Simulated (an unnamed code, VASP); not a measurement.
# WSeS in VASP and in the unnamed code

Contents of INCAR:

```
ALGO     = Fast           # electronic algorithm
DIPOL    = 0.5 0.5 0.349
EDIFF    = 1E-6           # SCF threshold, eV
ENCUT    = 520            # plane-wave cutoff, eV
GGA      = PS             # functional
IDIPOL   = 3            
ISIF     = 2              # what is computed and relaxed
ISMEAR   = 0              # smearing method
IVDW     = 12             # dispersion correction
LASPH    = True           # aspherical terms in the spheres
LCHARG   = False          # write CHGCAR
LDIPOL   = True         
LREAL    = False          # projectors in reciprocal space
LWAVE    = False          # write WAVECAR
NBANDS   = 20             # bands
NELM     = 100            # most SCF steps
PREC     = Accurate       # precision mode
SIGMA    = 0.04           # smearing width, eV
```

KPOINTS

```
k-points
0
Gamma
  12 12 1
```

Contents of POSCAR:

```
WSeS
1.0
    3.2057022879      0.0000000000      0.0000000000
   -1.6028511439      2.7762196183      0.0000000000
    0.0000000000      0.0000000000     25.9800000000
S W Se
1 1 1
Direct
    0.6666666667      0.3333333333      0.2879783161
    0.3333333333      0.6666666667      0.3468971223
    0.6666666667      0.3333333333      0.4123917571
```

Input for the unnamed code:

```yaml
crystal:
  lattice:
    - [3.2057022879, 0.0, 0.0]
    - [-1.6028511439, 2.7762196183, 0.0]
    - [0.0, 0.0, 25.98]
  atoms:
    - { symbol: S, position: [0.6666666667, 0.3333333333, 0.2879783161] }
    - { symbol: W, position: [0.3333333333, 0.6666666667, 0.3468971223] }
    - { symbol: Se, position: [0.6666666667, 0.3333333333, 0.4123917571] }
basis:
  ecutwfc: 420
kpoints:
  mp_grid: { grid: [12, 12, 1] }
hamiltonian:
  xc: pbesol
  dispersion: d3bj
scf:
  occupations: { method: gaussian, width: 0.04 }
  n_extra_bands: 7
  max_iter: 160
output:
  forces: true
  eigenvalues: true
  write_density: true
  write_potential: true
  elf: true
  volumetric_format: npy
efield:
  axis: 3
  dipole_correction: true
```

Alike in both runs: task single point; functional PBEsol; dispersion D3(BJ); k mesh 12 × 12 × 1; occupations gaussian, width 0.04 eV; no spin polarisation.

|  | VASP | unnamed code |
| --- | --- | --- |
| version | VASP 6.6.1 | unnamed code |
| potentials or method | VASP PAW PBE potentials, release 64 (S, W_sv, Se) | scalar-relativistic, plane waves, PAW |
| plane-wave cutoff (eV) | 520 | 420 |
| valence electrons in the cell | 26 | 36 |

|  | VASP | unnamed code | unnamed code less VASP |
| --- | --- | --- | --- |
| gap on the k mesh at the Fermi level (eV) | 1.83 | 1.83 | 0.000 |
| least direct gap on the mesh (eV) | 1.83 | 1.83 | 0.000 |
| rms of the force components (eV/Å) | 0.041 | 0.015 | -0.0260 |

Atom by atom the forces differ by 0.026 eV/Å (rms over components). The two sets of potentials don't hold the same shells in valence. The unnamed code warned: «xc_potential_rough_in_thin_density».

Caveats: the PAW data sets were made with another functional, which shifts forces and pressure a little (VASP); spin-orbit coupling is left out, which moves the levels of the heavy elements. Expect the measured gap to be larger: semilocal functionals such as PBEsol lack the derivative discontinuity.

How long it took:

|  | VASP | unnamed code |
| --- | --- | --- |
| wall time | not given | 4 s |
| run on | 1 core | 2 threads |
| processor | Intel Xeon Platinum 8488C (Sapphire Rapids) | Intel Xeon 6975P-C (Granite Rapids) |
| launch command | `mpirun -np 1 vasp_std > vasp.out` | `dft run input.yaml --threads 2 --pin off --max-ram 5120MiB --backend cpu --events-out ev --progress --plain --runs-dir out` |

Each time is that of a single run on a shared host, so it is rough. A time includes anything else that the run computed. The unnamed code was a development build. These times show the scale of the cost.
